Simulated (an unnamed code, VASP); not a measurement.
# W2N in two plane-wave programs, part 2 of 2

Aim: how closely do two programs agree when they are given the same cell, functional and k mesh? The cell is taken from a series of runs on this material, whose earlier steps may have relaxed, scaled, displaced or heated it; both programs get it as it stands.

VASP 6.6.1 and the unnamed code.

So far: The starting structure; VASP: zone-centre phonons, PBE.

### Step 3. The unnamed code: zone-centre phonons, PBE

Level of this step: the unnamed code beside VASP: Kohn-Sham DFT, plane waves, PBE (unnamed code).

The unnamed code runs on its PAW soft_1 files.

The same cell, functional, mesh and smearing now go to the unnamed code, which takes its cutoff from its data sets.

input.yaml

```yaml
crystal:
  lattice:
    - [2.8074703605, 0.0, 0.0]
    - [-1.4037351803, 2.4072679729, 0.0]
    - [0.0, 0.0, 29.6237063742]
  atoms:
    - { symbol: "N", position: [0.0, 0.0, 0.3375674831] }
    - { symbol: W, position: [0.3342599345, 0.668519869, 0.3863411911] }
    - { symbol: W, position: [0.6657400655, 0.331480131, 0.2887937751] }
  periodic: [true, true, false]
kpoints:
  mp_grid: { grid: [18, 18, 1] }
hamiltonian:
  xc: pbe
  pseudopotentials: { kind: paw, paw: { folder: soft_1 } }
scf:
  occupations: { method: methfessel_paxton, width: 0.2 }
output:
  eigenvalues: true
phonons:
  method: dfpt
```

Run with:

```console
> dft run input.yaml --threads 4 --pin off --max-ram 16384MiB --backend cpu --events-out ev --progress --plain --runs-dir out
```

Numbers of over 12 decimals in the logs are rounded to 6 here.

What it wrote:

```text
Warning: crystal.symmetry: narrowed to the stabiliser of the run's FFT grids — unitary ops 4 → 2. A phonons.method: dfpt run fills in the rows of the dynamical matrix that it does not solve by its symmetry operations, which is exact only for operations that map its FFT grids onto themselves: filled in by any other, the frequencies could depend on the order in which like atoms are typed, or, by more than the grids' own error, on where the crystal sits among the grids' points. Excluded: 2 operations. The run can therefore solve more perturbations, solve them on more k-points, or both, and cost more. [rest of the remark cut]
Engine: dft, aarch64-unknown-linux-gnu
Pseudopotentials: kind: paw
Pseudopotential: N, paw, valence charge 5, recommended cutoff 420 eV (normal), soft_1/N.paw
Pseudopotential: W, paw, valence charge 14, recommended cutoff 420 eV (normal), soft_1/W.paw
Functional definition: PBE
  parameter kappa = 0.804
  parameter beta = 0.066725
  exchange = pbe_x(kappa = kappa, mu = beta*pi^2/3)
  correlation = pbe_c(beta = beta)
Crystal: 3 atoms, lattice volume = 200.207 Å³
Basis set: ecut = 420 eV, 3947 PW (Γ), exchange–correlation on 40×40×400 points (8 copies of the dense FFT grid, shifted against one another)
Bands: 21, of which v1, the nominal top of the filled ones, is band 17 counted from 1 (16 counted from 0)
Symmetry: 4 space group operations
k-points: 91 of 324 (irreducible under 2 space group operations, time reversal used)
Non-local potential: N, projectors of the file, l = 0: 2, l = 1: 2, l = 2: 1
Non-local potential: W, projectors of the file, l = 0: 3, l = 1: 2, l = 2: 2, l = 3: 1
PAW form: soft (Blöchl's): semilocal exchange-correlation on the pseudo side does not see the compensation charge
PAW one-centre angular grid: N, 110 points (default); XC on 64 Gauss nodes
PAW one-centre angular grid: W, 590 points (default); XC on 64 Gauss nodes
Initial density: superposition of atomic densities (neutral atoms: chi_scale 0, normalization atom)
Initial wavefunctions: pseudopotential atomic-orbital guess
Functional: x = pbe(κ = 0.804, μ = 0.219515), c = pbe(β = 0.066725)
SCF iter   1: F=—  HF=-21154.826011 eV  |F-HF|=—  |Δ(HF+E_count)|=         —  Δρ=5.44e-2  dr2=7.93e0  ethr=3.10e-3  ⟨swp⟩=11.7  Hψ=15832  notcnv=0
preconditioner: auto → LDOS  [metal: Δε(μ)=0.038 eV  Ē_g=8.243 eV  σ=0.200 eV  W_gap=0.16  n_scr=18 (ndim 8)  ℏωp=10.8 eV  f_vac=0.738  D(μ)=2.00/eV (n_scr^D=12)  β→1.0]
SCF iter   2: F=—  HF=-21153.221957 eV  |F-HF|=—  |Δ(HF+E_count)|=    1.60e0  S|Δr|=    0.00e0  Δρ=2.63e-2  dr2=1.07e0  ethr=3.10e-3  ⟨swp⟩=4.2  Hψ=6362  notcnv=0  defer=22
SCF iter   3: F=—  HF=-21152.957663 eV  |F-HF|=—  |Δ(HF+E_count)|=   2.64e-1  S|Δr|=    0.00e0  Δρ=4.05e-3  dr2=3.47e-2  ethr=3.10e-3  ⟨swp⟩=3.3  Hψ=4939  notcnv=0
SCF iter   4: F=—  HF=-21152.961515 eV  |F-HF|=—  |Δ(HF+E_count)|=   3.85e-3  S|Δr|=    0.00e0  Δρ=1.52e-3  dr2=7.80e-3  ethr=1.05e-4  ⟨swp⟩=3.3  Hψ=4234  notcnv=0
SCF iter   5: F=—  HF=-21152.959853 eV  |F-HF|=—  |Δ(HF+E_count)|=   1.66e-3  S|Δr|=    0.00e0  Δρ=4.56e-4  dr2=2.99e-4  ethr=2.36e-5  ⟨swp⟩=3.7  Hψ=4363  notcnv=0
SCF iter   6: F=—  HF=-21152.959995 eV  |F-HF|=—  |Δ(HF+E_count)|=   1.42e-4  S|Δr|=    0.00e0  Δρ=1.38e-4  dr2=5.97e-5  ethr=9.05e-7  ⟨swp⟩=4.0  Hψ=4883  notcnv=0
SCF iter   7: F=—  HF=-21152.959997 eV  |F-HF|=—  |Δ(HF+E_count)|=   1.51e-6  S|Δr|=    0.00e0  Δρ=4.28e-5  dr2=5.83e-6  ethr=1.81e-7  ⟨swp⟩=3.9  Hψ=3931  notcnv=0
SCF iter   8: F=—  HF=-21152.959999 eV  |F-HF|=—  |Δ(HF+E_count)|=   2.50e-6  S|Δr|=    0.00e0  Δρ=1.18e-5  dr2=3.76e-7  ethr=1.77e-8  ⟨swp⟩=3.6  Hψ=4546  notcnv=0
SCF iter   9: F=—  HF=-21152.959978 eV  |F-HF|=—  |Δ(HF+E_count)|=   2.16e-5  S|Δr|=    0.00e0  Δρ=2.96e-6  dr2=3.19e-8  ethr=1.14e-9  ⟨swp⟩=4.1  Hψ=4113  notcnv=0
SCF iter  10: F=—  HF=-21152.959978 eV  |F-HF|=—  |Δ(HF+E_count)|=   2.16e-8  S|Δr|=    0.00e0  Δρ=5.40e-7  dr2=4.47e-10  ethr=9.67e-11  ⟨swp⟩=3.8  Hψ=4400  notcnv=0
SCF iter  11: F=—  HF=-21152.959978 eV  |F-HF|=—  |Δ(HF+E_count)|=   4.32e-9  S|Δr|=    0.00e0  Δρ=1.07e-7  dr2=2.00e-11  ethr=1.36e-12  ⟨swp⟩=4.7  Hψ=5259  notcnv=0
SCF iter  12: F=-21152.959978 eV  HF=-21152.959978 eV  |F-HF|=2.91e-11  |Δ(HF+E_count)|=  2.87e-10  S|Δr|=    0.00e0  Δρ=2.60e-8  dr2=1.26e-12  ethr=1.00e-12  ⟨swp⟩=15.6  Hψ=16157  notcnv=0
SCF 1 converged in 12 iterations: F = -21152.959978 eV  dr2 = 1.26e-12
  greatest PAW one-centre occupation: 0.999 electrons in one spin orbital (limit 2), on the W atom at site 2 (counted from 0), in its partial waves of l = 0
DFPT response loops at Γ: preconditioner auto → none (partly filled bands, converged f_vac=0.740); β = 0.50; Broyden in place of MSR1
SCF converged after 12 iterations
Stability not checked: this state was not tested for a lower state beside it, because cold or Methfessel-Paxton smearing, or corrected tetrahedra, fill the levels in a way that the test cannot read (fill_not_monotonic; see scf.lower_state_search)
Free energy (F): -21152.959978 eV
Harris-Foulkes:  -21152.959978 eV  (|F-HF|=2.91e-11)
Internal energy: -21152.961661 eV  (E = F + TS)
E sigma→0 (E₀):  -21152.960399 eV
Entropy (-TS):   0.001683 eV (0.561 meV/atom)
Fermi energy:    -5.281214 eV
--- Per-component energies (eV) ---
  E_band       = -1032.533142
  E_kinetic    = 969.000965
  E_local      = -85588.583399  (includes V_loc(G=0)·N_el)
  E_nonlocal   = -15.232318
  E_hartree    = 42240.155647
  E_xc         = -591.572297
  E_vxc        = -533.755602  (∫ρ·V_xc dr)
  E_paw        = -17283.282641  (= ΣΔE_a)
  E_vpaw       = -344.275065  (= ΣTr[D̂ρ^β])
  E_aug_tail   = 0.001108  (compensation charges beyond the density's cutoff)
  E_ewald      = 39116.551273
  E_smearing   = 0.001683  (= −TS)
  E_closure    = -0.000000  (closes the sum)
  Σ components = -21152.959978   (vs F -21152.959978, Δ=0.00e0)
--- Band table (eV; the first three rows and the last of 91) ---
  k-point 0: bands = [... 13 lower, -6.7090, -6.5464, -6.4191, -6.3284, -6.1908, -4.7060, -4.5201, -3.7426]
  k-point 1: bands = [... 13 lower, -6.8843, -6.6118, -6.5192, -6.2991, -5.9059, -4.7415, -4.6772, -3.6603]
  k-point 2: bands = [... 13 lower, -7.4683, -6.7286, -6.4118, -5.9437, -5.7106, -4.9225, -4.7498, -3.5108]
  k-point 90: bands = [... 13 lower, -7.2257, -7.0749, -6.6173, -5.1085, -4.0621, -3.6079, -2.2184, -2.0896]
--- Phonons (Γ-DFPT): 9 representative perturbations + reference, on 91 of 324 k-points (Σ response iterations 52) ---
  ASR residual: 6.055e-5 → 0.000e0 eV/Å²; symmetrization residual: 1.385e-5 eV/Å²
  The last average, over the group as it would stand without the narrowing to the FFT grids, took up to 2.746e-6 eV/Å² of the zone centre's force constants
  ASR residual per site (eV/Å²): 4.19e-5 6.06e-5 5.76e-5
  Γ frequencies (cm⁻¹): 0.00 0.00 0.00 85.93 88.81 142.55 296.27 297.25 579.47
  non-analytic LO–TO correction: not included (Born effective charges unavailable; polar crystals: no LO–TO splitting at Γ)
```

The job ended after 2.3 min (4 threads of Arm Neoverse V1, shared host; peak memory 1.3 GiB).

In the SCF lines HF is the Harris–Foulkes energy and dr2 the Hartree energy of the density residual, in eV; the loop may stop once dr2 is under the threshold and the program's other checks hold. Hψ counts applications of the Hamiltonian.

### Step 4. Side by side

Known differences besides the potentials themselves: the unnamed code cuts the interaction across the vacuum, VASP repeats the sheet without a dipole correction; the data sets hold 33 valence electrons in the unnamed code (on its PAW soft_1 files) and 17 in VASP; the cutoff is 420 eV in the unnamed code and 600 eV in VASP. Total energies have different zeros and are not compared.

Compared:

| quantity | unnamed code | VASP | difference |
| --- | --- | --- | --- |
| optical mode 1 (cm⁻¹) | 85.9 | 88.1 | -2.52 % |
| optical mode 2 (cm⁻¹) | 88.8 | 90.9 | -2.32 % |
| optical mode 3 (cm⁻¹) | 142.6 | 144.7 | -1.49 % |
| optical mode 4 (cm⁻¹) | 296.3 | 310.0 | -4.43 % |
| optical mode 5 (cm⁻¹) | 297.2 | 310.1 | -4.13 % |
| optical mode 6 (cm⁻¹) | 579.5 | 594.4 | -2.51 % |

Modes are paired by rising frequency, not by their patterns, so a pair may set unlike modes beside each other; they are those without the splitting of longitudinal modes. Where the cell holds vacuum, a pressure given here is an average over it and none of the material.

### Step 5. Results

```json
{
  "r.m.s. difference of the optical zone-centre modes, each program's sorted by frequency (zone-centre phonons, PBE)": "9.9 cm⁻¹",
  "difference in optical mode 4 (zone-centre phonons, PBE)": "-4.4 %"
}
```

In words: The r.m.s. difference of the optical zone-centre modes, each program's sorted by frequency is 9.9 cm⁻¹ (zone-centre phonons, PBE). The data sets hold unlike numbers of valence electrons (33 in the unnamed code and 17 in VASP), so part of the differences may come from the potentials. Among the rows given in per cent, the largest difference of the zone-centre phonons, PBE pair is in optical mode 4, -4.4 %. Such differences can come from data sets, numerical settings and the points named under the comparisons, not from the functional's error against experiment.

[Lines on the potential files, build, host, timing and source positions are cut from VASP's logs without a mark.]

[Logs are printed without paths, hosts, clocks, repeated set-up lines and the standing remarks that a program may print on its own settings, such as how far it seeks lower states.]

[Hosts, paths, dates, database ids (printed as entryN), source tags and the programs' standing remarks are cut or masked in the printed files.]

[VASP runs that did not converge can be left out without a line of their own.]
